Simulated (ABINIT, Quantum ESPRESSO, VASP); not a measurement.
## One structure in several programs: C (R-3m, 4 atoms in the cell)

Self-consistent single point, at a second geometry (lattice scaled by 0.98). First geometry:

```yaml
crystal:
  lattice:
    - [1.23319, 0.71198, 8.28262]
    - [-1.23319, 0.71198, 8.28262]
    - [0.00000, -1.42396, 8.28262]
  atoms:
    - { symbol: C, position: [0.91283, 0.91283, 0.91283] }
    - { symbol: C, position: [0.08717, 0.08717, 0.08717] }
    - { symbol: C, position: [0.24615, 0.24615, 0.24615] }
    - { symbol: C, position: [0.75385, 0.75385, 0.75385] }
```

Shared settings, as Quantum ESPRESSO writes them: occupations = smearing; smearing = fd; degauss = 0.0073499 Ry; K_POINTS = automatic 8 8 8 0 0 0. Potentials and cutoffs stand in the table.

```json
[
 {"code": "Quantum ESPRESSO", "model": "LDA (PZ), PSlibrary ultrasoft (LDA, semicore) pseudopotentials", "ΔF from the first geometry (meV/atom)": "6.6", "pressure (GPa)": "9.12", "largest force (eV/Å)": "0.005", "cutoff": "45 Ry"},
 {"code": "VASP", "model": "LDA (PZ), VASP's LDA PAW potentials (set 64)", "ΔF from the first geometry (meV/atom)": "5.5", "pressure (GPa)": "7.45", "largest force (eV/Å)": "0.005", "cutoff": "400 eV"},
 {"code": "ABINIT", "model": "LDA (PW92), norm-conserving pseudopotentials (PseudoDojo nc-sr-04 LDA standard)", "ΔF from the first geometry (meV/atom)": "7.7", "pressure (GPa)": "9.40", "largest force (eV/Å)": "0.005", "cutoff": "41 Ha"}
]
```

For VASP (by 1.4 GPa) the energy change implies a higher mean pressure, against the two pressures, than for the other programs: a sign of finite-basis (Pulay) stress.

The spread over the programs that give each value: ΔF from the first geometry within 2.2 meV/atom; pressure within 1.95 GPa; largest force within 0.000 eV/Å.

The same LDA comes in different parametrisations, which differ slightly. In the pressure, VASP (by 1.67) lies more than 1 GPa from the median of the plane-wave programs.

This mesh misses zone-boundary points where a band edge of such crystals can lie, so no gaps are given.

VASP's run is marked for a possible Pulay error in its stress at this cutoff; no cutoff test was made.

The starting cell comes from a database of computed structures (which also holds hypothetical and non-ambient phases and stackings), without a prior relaxation at this level. For this run, on top of that: lattice scaled by 0.98.

Left out of this page: unnamed code, GPAW, CP2K, FLEUR and SIESTA (not drawn, or without a comparable value).
